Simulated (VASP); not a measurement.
The system is ZrGa.

```xyz
2
Lattice="0.0000 3.0582 3.0582 3.0582 0.0000 3.0582 3.0582 3.0582 0.0000" Properties=species:S:1:pos:R:3 pbc="T T T"
Zr    0.0000    0.0000    0.0000
Ga    1.5291    1.5291    1.5291
```

The cell was built by a generator and needn't be a form met in nature.

| Item | Value |
| --- | --- |
| Program | VASP 6.6.1 |
| Task | single point |
| Functional | PBE |
| Potentials or basis | VASP PAW PBE potentials, release 64 (Zr_sv, Ga_d) |
| Cutoff | 520 eV |
| k mesh | 8 × 8 × 8 |
| Occupations | fermi-dirac, width 0.05 eV |
| Spin | no spin polarisation |

On this cell: pressure 0.2 GPa; largest force zero by symmetry; band gap on the k mesh none (metal or under the smearing width).

The same run follows on a disturbed copy (atoms moved at random, drawn with an rms of 0.05 Å):

```
CELL_PARAMETERS angstrom
0.00000 3.05819 3.05819
3.05819 0.00000 3.05819
3.05819 3.05819 0.00000
ATOMIC_POSITIONS crystal
Zr 0.99345 0.00328 0.99698
Ga 0.24768 0.25730 0.25148
```

Task: What does the disturbed cell give?

Result: The energy (extrapolated to zero smearing) moves by +3.1 meV/atom; pressure 0.2 GPa; largest force 0.269 eV/Å; band gap on the k mesh none (metal or under the smearing width).

Forces on the atoms (eV/Å):
```
Zr   0.156  0.160  0.150
Ga  -0.156 -0.160 -0.150
```

Stress tensor (GPa, compression positive):
```
 0.20 -0.78 -0.83
-0.78  0.20 -0.81
-0.83 -0.81  0.21
```

Cost: of two timed runs behind this (PBE single point; inputs of 2 atoms), the shorter needed 43 s of wall time and the longer 6.8 min, on one MPI rank of AMD EPYC 7R43 (Zen 3). Launch command: `mpirun -np 1 vasp_std > vasp.out`. The hosts were shared with other jobs.
